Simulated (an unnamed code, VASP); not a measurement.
**Cross-check of ZnS between VASP and the unnamed code**

Wanted: the spread between two codes on one cell, functional and k mesh. The cell is generated by rule, not measured, and may not be a known phase. The structure shown is the end of the unnamed-code relaxation below.

Method: plane waves, with VASP 6.6.1 beside it; LDA, in the unnamed code.

The structure was built from a prototype and need not be the compound's stable phase.

## Step 1: The starting structure

Symmetry: I-4m2, No. 119, tetragonal system. The conventional cell has a = 3.854 Å, b = 3.854 Å, c = 5.104 Å, α = 90.00°, β = 90.00°, γ = 90.00°. Nearest to Zn lie 4 S at 2.31 Å. S has 4 Zn at 2.31 Å nearest. Farther neighbours and most contacts between anions are not listed.

## Step 2: unnamed code: relaxation, LDA

The unnamed code runs on its default PAW (the set named soft_2) files.

This run makes the geometry at which the two programs are then compared.

input.yaml reads:

```yaml
crystal:
  lattice:
    - [3.854, 0.0, 0.0]
    - [0.0, 3.854, 0.0]
    - [0.0, 0.0, 5.4497346514]
  atoms:
    - { symbol: Zn, position: [0.0, 0.0, 0.0] }
    - { symbol: S, position: [0.5, 0.0, 0.25] }
    - { symbol: Zn, position: [0.5, 0.5, 0.5] }
    - { symbol: S, position: [0.0, 0.5, 0.75] }
kpoints:
  mp_grid: { grid: [6, 6, 4] }
scf:
  occupations: { method: fixed }
  max_iter: 120
hamiltonian:
  xc: lda
output: {}
relax:
  f_tol: 0.01
  max_steps: 40
  cell: { fix: [a, b, angles] }
```

The run is started by

```
> dft run input.yaml --threads 4 --pin off --max-ram 10240MiB --backend cpu --events-out ev --progress --plain --runs-dir out
```

Numbers of over 12 decimals in the logs are rounded to 6 here.

Output:

```text
Engine: dft, aarch64-unknown-linux-gnu
Pseudopotentials: kind: paw
Pseudopotential: Zn, paw, valence charge 12, recommended cutoff 420 eV (normal), Zn.paw
Pseudopotential: S, paw, valence charge 6, recommended cutoff 420 eV (normal), S.paw
Functional definition: SPW92
  exchange = slater_x
  correlation = pw_c
Crystal: 4 atoms, lattice volume = 80.947 Å³
Basis set: ecut = 420 eV, 1539 PW (Γ)
Bands: 22, of which v1, the nominal top of the filled ones, is band 18 counted from 1 (17 counted from 0)
Symmetry: 16 space group operations
Space group: I-4m2 (ITA 119), of the structure as read, at distance tolerance 4.3e-5 Å
k-points: 30 of 144 (time reversal used)
Non-local potential: Zn, projectors of the file, l = 0: 2, l = 1: 2, l = 2: 3, l = 3: 1
Non-local potential: S, projectors of the file, l = 0: 2, l = 1: 2, l = 2: 2
PAW form: soft (Blöchl's): semilocal exchange-correlation on the pseudo side does not see the compensation charge
PAW frozen core: Zn, regenerated for the run's functional, and the local potential with it (the file was generated under x = pbe(κ = 0.804, μ = 0.219515), c = pbe(β = 0.066725))
PAW frozen core: S, regenerated for the run's functional, and the local potential with it (the file was generated under x = pbe(κ = 0.804, μ = 0.219515), c = pbe(β = 0.066725))
PAW one-centre angular grid: Zn, 590 points (default); XC on 64 Gauss nodes
PAW one-centre angular grid: S, 110 points (default); XC on 64 Gauss nodes
Initial density: superposition of atomic densities (neutral atoms: chi_scale 0, normalization atom), corrected by the library's trained network
Initial wavefunctions: pseudopotential atomic-orbital guess
Functional: x = slater, c = lda
SCF iter   1: F=—  HF=-8234.752373 eV  |F-HF|=—  |Δ(HF+E_count)|=         —  Δρ=7.20e-3  dr2=4.21e-2  ethr=1.77e-3  ⟨swp⟩=5.0  Hψ=2754  notcnv=0  defer=50
preconditioner: auto → Resta (q_TF=auto, 2.384 Å⁻¹)  ε∞=6.7  [insulator: Δε(μ)=1.670 eV  Ē_g=10.414 eV  n_scr=20 (ndim 8)  ℏωp=24.8 eV  f_vac=0.032  ε∞_Penn≈6.7]
SCF iter   2: F=—  HF=-8234.741897 eV  |F-HF|=—  |Δ(HF+E_count)|=   1.05e-2  Δρ=3.28e-3  dr2=1.02e-2  ethr=1.17e-4  ⟨swp⟩=3.0  Hψ=1453  notcnv=0  defer=60
SCF iter   3: F=—  HF=-8234.739695 eV  |F-HF|=—  |Δ(HF+E_count)|=   2.20e-3  Δρ=2.05e-3  dr2=1.81e-3  ethr=2.82e-5  ⟨swp⟩=2.0  Hψ=1178  notcnv=0  defer=60
SCF iter   4: F=—  HF=-8234.738747 eV  |F-HF|=—  |Δ(HF+E_count)|=   9.49e-4  Δρ=4.86e-4  dr2=1.51e-4  ethr=5.03e-6  ⟨swp⟩=2.0  Hψ=1200  notcnv=0  defer=60
SCF iter   5: F=—  HF=-8234.738742 eV  |F-HF|=—  |Δ(HF+E_count)|=   4.47e-6  Δρ=8.87e-5  dr2=1.08e-5  ethr=4.20e-7  ⟨swp⟩=2.0  Hψ=1200  notcnv=0
SCF iter   6: F=—  HF=-8234.738744 eV  |F-HF|=—  |Δ(HF+E_count)|=   1.71e-6  Δρ=3.78e-5  dr2=1.02e-6  ethr=3.00e-8  ⟨swp⟩=2.1  Hψ=893  notcnv=0
SCF iter   7: F=-8234.738744 eV  HF=-8234.738744 eV  |F-HF|=9.95e-9  |Δ(HF+E_count)|=   1.47e-7  Δρ=4.23e-6  dr2=1.27e-8  ethr=2.78e-10  ⟨swp⟩=3.1  Hψ=2911  notcnv=0
SCF 1 converged in 7 iterations: F = -8234.738744 eV  dr2 = 1.27e-8
  greatest PAW one-centre occupation: 0.984 electrons in one spin orbital (limit 2), on the Zn atom at site 2 (counted from 0), in its partial waves of l = 2
relax step   1: F+E_penalty+E_count = -8234.73874395 eV  Δ(F+E_penalty+E_count) = +0.000e0 eV  max|allowed force component| = 2.949e-17 eV/Å  Δτ_max = 0.0000 Å  P = -6.121 GPa  Ω = 80.947 Å³  fix = [a, b, alpha, beta, gamma]  reactions: a -6.113, b -6.113 GPa  (7 SCF iters, dr2 threshold 1.00e-7 eV, accepted)
[...]
relax step   2: F+E_penalty+E_count = -8234.82377806 eV  Δ(F+E_penalty+E_count) = -8.503e-2 eV  max|allowed force component| = 2.021e-16 eV/Å  Δτ_max = 0.0000 Å  P = -3.684 GPa  Ω = 77.862 Å³  energy of the carried Pulay correction = +8.357e-4 eV  fix = [a, b, alpha, beta, gamma]  reactions: a -4.248, b -4.248 GPa  (6 SCF iters, dr2 threshold 4.00e-7 eV, accepted)
[...]
relax step   3: F+E_penalty+E_count = -8234.84082079 eV  Δ(F+E_penalty+E_count) = -1.704e-2 eV  max|allowed force component| = 1.648e-16 eV/Å  Δτ_max = 0.0000 Å  P = -1.631 GPa  Ω = 75.659 Å³  energy of the carried Pulay correction = +1.453e-3 eV  fix = [a, b, alpha, beta, gamma]  reactions: a -2.544, b -2.544 GPa  (6 SCF iters, dr2 threshold 4.00e-7 eV, accepted)
[...]
relax step   4: F+E_penalty+E_count = -8234.84086908 eV  Δ(F+E_penalty+E_count) = -4.829e-5 eV  max|allowed force component| = 9.454e-17 eV/Å  Δτ_max = 0.0000 Å  P = -1.786 GPa  Ω = 75.815 Å³  energy of the carried Pulay correction = +1.409e-3 eV  fix = [a, b, alpha, beta, gamma]  reactions: a -2.676, b -2.676 GPa  (4 SCF iters, dr2 threshold 9.55e-8 eV, accepted)
[...]
relax step   5: F+E_penalty+E_count = -8234.83962418 eV  Δ(F+E_penalty+E_count) = +1.245e-3 eV  max|allowed force component| = 1.067e-16 eV/Å  Δτ_max = 0.0000 Å  P = -1.787 GPa  Ω = 75.815 Å³  fix = [a, b, alpha, beta, gamma]  reactions: a -2.673, b -2.673 GPa  stress off target by 1.54e-2 GPa on what of the cell is left free  SCF on the basis re-selected at this cell (its energy is not comparable with the rows above)  (7 SCF iters)
basis re-selected at this cell: Δ(F+E_penalty+E_count) = +1.245e-3 eV, ΔP = -0.001 GPa vs the last step (what re-selecting the basis moved, of the pressure what is left beyond the Pulay correction that the steps carried, after the strain that the cell walked since its last selection, with what the two solves' SCF thresholds leave and, on support functions, any second-order correction that the steps lacked; it is no measure of the basis error at this ecutwfc). The dense FFT grid was sized anew with the basis: this SCF ran on 27×27×36 points, the steps before it on 27×27×40, so part of this shift can come from that change (see relax.cell in the input reference). [rest of the remark cut]
SCF converged after 7 iterations
Free energy (F): -8234.839624 eV
Harris-Foulkes:  -8234.839624 eV  (|F-HF|=3.64e-12)
Internal energy: -8234.839624 eV  (E = F + TS)
E sigma→0 (E₀):  -8234.839624 eV
Fermi energy:    6.173111 eV
--- Per-component energies (eV) ---
  E_band       = 10.636917
  E_kinetic    = 479.272237
  E_local      = -4036.749363  (includes V_loc(G=0)·N_el)
  E_nonlocal   = 1292.236845
  E_hartree    = 1683.089629
  E_xc         = -464.444684
  E_vxc        = -283.685064  (∫ρ·V_xc dr)
  E_paw        = -4649.927004  (= ΣΔE_a)
  E_vpaw       = -806.616364  (= ΣTr[D̂ρ^β])
  E_aug_tail   = -0.000716  (compensation charges beyond the density's cutoff)
  E_ewald      = -2541.737245
  E_core_change = 3.420678  (= ΣΔE_core)
  E_smearing   = -0.000000  (= −TS)
  E_closure    = 0.000000  (closes the sum)
  Σ components = -8234.839624   (vs F -8234.839624, Δ=0.00e0)
--- Forces (eV/Å), atoms counted from 1 ---
  atom   1  Zn     0.00000000     0.00000000    -0.00000000
  atom   2  S     -0.00000000    -0.00000000     0.00000000
  atom   3  Zn     0.00000000     0.00000000     0.00000000
  atom   4  S     -0.00000000    -0.00000000     0.00000000
  max |Σ_I F_I| component: 1.49e-16 eV/Å
--- Stress (GPa, compression-positive) ---
       -2.672983       0.000000      -0.000000
        0.000000      -2.672983       0.000000
       -0.000000       0.000000      -0.015406
  P = ⅓ Tr σ = -1.7871 GPa (-17.871 kbar)
--- Relaxed structure (4 steps of the walk, 4 accepted, 1 SCFs on fresh bases) ---
  F+E_penalty+E_count = -8234.83962418 eV   max|allowed force component| = 1.067e-16 eV/Å   (the final SCF, on the basis selected at the relaxed cell)
  cell:  # Å, volume = 75.8153 Å³
    - [3.854, 0.0, 0]
    - [0.0, 3.854, 0]
    - [0, 0, 5.104268]
  atoms:
    - { symbol: Zn, position: [0, 0, 0] }
    - { symbol: S, position: [0.5, 0, 0.25] }
    - { symbol: Zn, position: [0.5, 0.5, 0.5] }
    - { symbol: S, position: [0, 0.5, 0.75] }
```

Elapsed: 4.7 s, on 4 threads of Arm Neoverse V2, shared host; peak memory 0.34 GiB.

## Step 3: VASP: single point, LDA

The same cell, functional (in two slightly different forms) and mesh now go to VASP, with its own data sets.

Lines of VASP's logs that name or quote its potential files are left out.

INCAR reads:

```
SYSTEM = ZnS
PREC = Accurate
ENCUT = 500
EDIFF = 1E-06
NELM = 120
ISMEAR = 0
SIGMA = 0.01
LREAL = .FALSE.
ALGO = Normal
GGA = CA
NBANDS = 24
LORBIT = 11
LWAVE = .FALSE.
LCHARG = .FALSE.
ISIF = 2
LASPH = .TRUE.
GGA_COMPAT = .FALSE.
EFERMI = MIDGAP
```

POSCAR reads:

```
ZnS
1.0
    3.8540000000      0.0000000000      0.0000000000
    0.0000000000      3.8540000000      0.0000000000
    0.0000000000      0.0000000000      5.1042676109
Zn S
2 2
Direct
    0.0000000000      0.0000000000      0.0000000000
    0.5000000000      0.5000000000      0.5000000000
    0.5000000000      0.0000000000      0.2500000000
    0.0000000000      0.5000000000      0.7500000000
```

KPOINTS reads:

```
Automatic mesh
0
Gamma
6 6 4
0 0 0
```

PAW data sets: Zn and S (LDA family, release 64).

The run is started by

```
> mpirun -np 1 vasp_std
```

Output:

```text
[banner, memory and clock lines left out]
running    1 mpi-ranks, on    1 nodes
 distrk:  each k-point on    1 cores,    1 groups
 distr:  one band on    1 cores,    1 groups

 POSCAR found type information on POSCAR ZnS
 POSCAR found :  2 types and       4 ions
 LDA part: xc-table for (Slater(with rela. corr.)+CA(PZ))
 , standard interpolation
 POSCAR, INCAR and KPOINTS ok, starting setup
 FFT: planning ... GRIDC
 FFT: planning ... GRID_SOFT
 FFT: planning ... GRID
 WAVECAR not read
 entering main loop
       N       E                     dE             d eps       ncg     rms          rms(c)
DAV:   1     0.228224228606E+03    0.22822E+03   -0.17251E+04  1440   0.179E+03
DAV:   2     0.368676493562E+01   -0.22454E+03   -0.21707E+03  1528   0.357E+02
DAV:   3    -0.168253290680E+02   -0.20512E+02   -0.20405E+02  1792   0.110E+02
DAV:   4    -0.172431373098E+02   -0.41781E+00   -0.41752E+00  1712   0.162E+01
DAV:   5    -0.172508014030E+02   -0.76641E-02   -0.76635E-02  1800   0.210E+00    0.104E+01
DAV:   6    -0.164080951099E+02    0.84271E+00   -0.19349E+00  2192   0.414E+01    0.787E+00
DAV:   7    -0.163981042561E+02    0.99909E-02   -0.14305E+00  1584   0.737E+00    0.344E+00
DAV:   8    -0.163803808405E+02    0.17723E-01   -0.53365E-02  1968   0.222E+00    0.103E+00
DAV:   9    -0.163792319799E+02    0.11489E-02   -0.11611E-02  1944   0.159E+00    0.247E-01
DAV:  10    -0.163792809325E+02   -0.48953E-04   -0.50214E-04  1816   0.255E-01    0.132E-01
DAV:  11    -0.163792969201E+02   -0.15988E-04   -0.60154E-05  1720   0.830E-02    0.688E-02
DAV:  12    -0.163792943840E+02    0.25361E-05   -0.12435E-05  1744   0.729E-02    0.446E-03
DAV:  13    -0.163792945579E+02   -0.17391E-06   -0.85752E-07  1008   0.963E-03
   1 F= -.16379295E+02 E0= -.16379295E+02  d E =0.000000E+00
```

OUTCAR, selected parts (step 3):

```text
ion  position               nearest neighbor table
   1  0.000  0.000  0.000-   3 2.31   4 2.31   4 2.31   3 2.31
   2  0.500  0.500  0.500-   3 2.31   4 2.31   3 2.31   4 2.31
   3  0.500  0.000  0.250-   1 2.31   2 2.31   2 2.31   1 2.31
   4  0.000  0.500  0.750-   1 2.31   2 2.31   1 2.31   2 2.31

  LATTYP: Found a simple tetragonal cell.
 ALAT       =     3.8540000000
 C/A-ratio  =     1.3244077869

 Subroutine GETGRP returns: Found  8 space group operations
 (whereof  8 operations were pure point group operations)

The static configuration has the point symmetry D_2d.

 Found     30 irreducible k-points:

   k-points           NKPTS =     30   k-points in BZ     NKDIM =     30   number of bands    NBANDS=     24

   dimension x,y,z NGX =    28 NGY =   28 NGZ =   40
   dimension x,y,z NGXF=    56 NGYF=   56 NGZF=   80

   ENCUT  =  500.0 eV  36.75 Ry    6.06 a.u.   7.03  7.03  9.31*2*pi/ulx,y,z

   NELECT =      36.0000    total number of electrons

 k-points in reciprocal lattice and weights: Automatic mesh
   0.00000000  0.00000000  0.00000000       0.007
   0.16666667  0.00000000  0.00000000       0.028
   0.33333333  0.00000000  0.00000000       0.028
   0.50000000  0.00000000  0.00000000       0.014
   0.16666667  0.16666667  0.00000000       0.028
   0.33333333  0.16666667  0.00000000       0.056
   0.50000000  0.16666667  0.00000000       0.028
   0.33333333  0.33333333  0.00000000       0.028
   0.50000000  0.33333333  0.00000000       0.028
[...]
0.50000000  0.33333333  0.50000000       0.028
   0.50000000  0.50000000  0.50000000       0.007

 average (electrostatic) potential at core
       1 -37.1913       2 -37.1913       3 -88.9034       4 -88.9034

 E-fermi :   3.4046

 k-point     1 :       0.0000    0.0000    0.0000
  band No.  band energies     occupation
    ...
     14      -0.3145      2.00000
     15      -0.3145      2.00000
     16       2.2345      2.00000
     17       2.2345      2.00000
     18       2.4453      2.00000
     19       4.3639      0.00000
     20       5.2026      0.00000
     21       5.7693      0.00000
     22       8.5662      0.00000
     23       8.5662      0.00000
    ...

 k-point     2 :       0.1667    0.0000    0.0000
  band No.  band energies     occupation
    ...
     14      -0.8098      2.00000
     15      -0.1070      2.00000
     16       1.0523      2.00000
     17       1.9974      2.00000
     18       2.1203      2.00000
     19       5.3712      0.00000
     20       5.6159      0.00000
     21       6.7921      0.00000
     22       8.4081      0.00000
     23       8.7645      0.00000
    ...

 k-point     3 :       0.3333    0.0000    0.0000
  band No.  band energies     occupation
    ...
     14      -0.9300      2.00000
     15      -0.5549      2.00000
     16       0.4376      2.00000
     17       0.9182      2.00000
     18       1.7480      2.00000
     19       6.2201      0.00000
     20       6.5193      0.00000
     21       8.6119      0.00000
     22       8.7031      0.00000
     23       9.2660      0.00000
    ...

  Total       -1.1591992     -1.1591992      0.0870216      0.0000000      0.0000000      0.0000000
  in kB      -24.4969379    -24.4969379      1.8389960      0.0000000      0.0000000      0.0000000
  external PRESSURE =     -15.7182932 kB  Pullay stress =       0.0000000 kB

  energy-cutoff  :      500.00
  volume of cell :       75.82
      direct lattice vectors                 reciprocal lattice vectors
     3.854000000  0.000000000  0.000000000     0.259470680  0.000000000  0.000000000
     0.000000000  3.854000000  0.000000000     0.000000000  0.259470680  0.000000000
     0.000000000  0.000000000  5.104267611     0.000000000  0.000000000  0.195914493

 POSITION                                       TOTAL-FORCE (eV/Angst)
 -----------------------------------------------------------------------------------
      0.00000      0.00000      0.00000        -0.000000      0.000000     -0.000000
      1.92700      1.92700      2.55213         0.000000      0.000000     -0.000000
      1.92700      0.00000      1.27607        -0.000000     -0.000000     -0.000000
      0.00000      1.92700      3.82820        -0.000000     -0.000000      0.000000
 -----------------------------------------------------------------------------------
    total drift:                                0.000000      0.000000      0.000000

  FREE ENERGIE OF THE ION-ELECTRON SYSTEM (eV)
  ---------------------------------------------------
  free  energy   TOTEN  =       -16.3792945579 eV

  energy  without entropy=      -16.3792945579  energy(sigma->0) =      -16.37929456

 total charge
# of ion       s       p       d       tot
------------------------------------------
    1        0.544   0.519   9.802  10.865
    2        0.544   0.519   9.802  10.865
    3        1.313   2.432   0.000   3.745
    4        1.313   2.432   0.000   3.745
--------------------------------------------------
tot          3.713   5.902  19.604  29.219

[... 3 further parts left out ...]
```

The run ends at a pressure of -1.57 GPa.

## Step 4: Side by side

Known differences besides the potentials themselves: the two LDA forms differ slightly; fixed occupations in the unnamed code, narrow Gaussian smearing in VASP; the cutoff is 420 eV in the unnamed code and 500 eV in VASP; VASP's log shows a relativistic correction to its local exchange, the unnamed code's none; the unnamed code's pressure holds a Pulay correction, VASP's none. Total energies have different zeros and are not compared.

Both answers:

```tsv
quantity	unnamed code	VASP	difference
pressure (GPa)	-1.79	-1.57	-0.22
gap on the k mesh (eV)	1.884	1.919	-0.034
```

A gap on the mesh is an upper bound, since the band edges may lie between its points.

## Step 5: Outcome

```json
{
  "difference in gap on the k mesh (single point, LDA)": "-0.034 eV"
}
```

The difference in gap on the k mesh is -0.034 eV (single point, LDA), within the 0.08 eV picked in this series as the mark of a large difference. How closely two codes agree says nothing of how well the functional describes the real material.

[Lines on the potential files, build, host, timing and source positions are cut from VASP's logs without a mark.]

[Logs are printed without paths, hosts, clocks, repeated set-up lines and the standing remarks that a program may print on its own settings, such as how far it seeks lower states.]

[Hosts, paths, dates, database ids (printed as entryN), source tags and the programs' standing remarks are cut or masked in the printed files.]

[VASP runs that did not converge can be left out without a line of their own.]
